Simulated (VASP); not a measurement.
The system is TiI2.

```
Ti I
1.0
     0.00000    3.66704    3.66704
     3.66704    0.00000    3.66704
     3.66704    3.66704    0.00000
Ti I
1 2
Direct
  0.00000 0.00000 0.00000
  0.25000 0.25000 0.25000
  0.75000 0.75000 0.75000
```

The cell comes from a database or a generator and needn't be the stable form of this composition.

```yaml
Program: VASP 6.6.1
Task: relaxation of cell and atoms
Functional: PBE
Dispersion: MBD
Potentials_or_basis: VASP PAW PBE potentials, release 64 (Ti_sv, I)
Cutoff: 600 eV
k_mesh: 6 × 6 × 6
Occupations: fermi-dirac, width 0.05 eV
Spin: no spin polarisation
```

At the start: pressure -4.3 GPa; volume 32.87 Å³/atom.

How do energy, volume and symmetry change on relaxing?

Over 3 steps the energy falls by 64.2 meV/atom and the volume is 28.71 Å³/atom (-12.7 %); space group Fm-3m (No. 225, to 0.05 Å).

Step by step:
```tsv
step	energy change (eV)	largest force (eV/Å)	pressure (GPa)	volume (Å³)
1	0.0000	0.0000	-4.31	98.62
2	-0.1923	0.0000	-0.20	86.53
3	-0.1925	0.0000	-0.02	86.14
```

Final structure:
```
Ti I
1.0
     0.00000    3.50528    3.50528
     3.50528    0.00000    3.50528
     3.50528    3.50528    0.00000
Ti I
1 2
Direct
  0.00000 0.00000 0.00000
  0.25000 0.25000 0.25000
  0.75000 0.75000 0.75000
```

Timing: the VASP run behind this (3 atoms in its input) took 60 s on one MPI rank of Intel Xeon 6975P-C (Granite Rapids). Command: `mpirun -np 1 vasp_std > vasp.out`. The host was shared, so the time is rough.
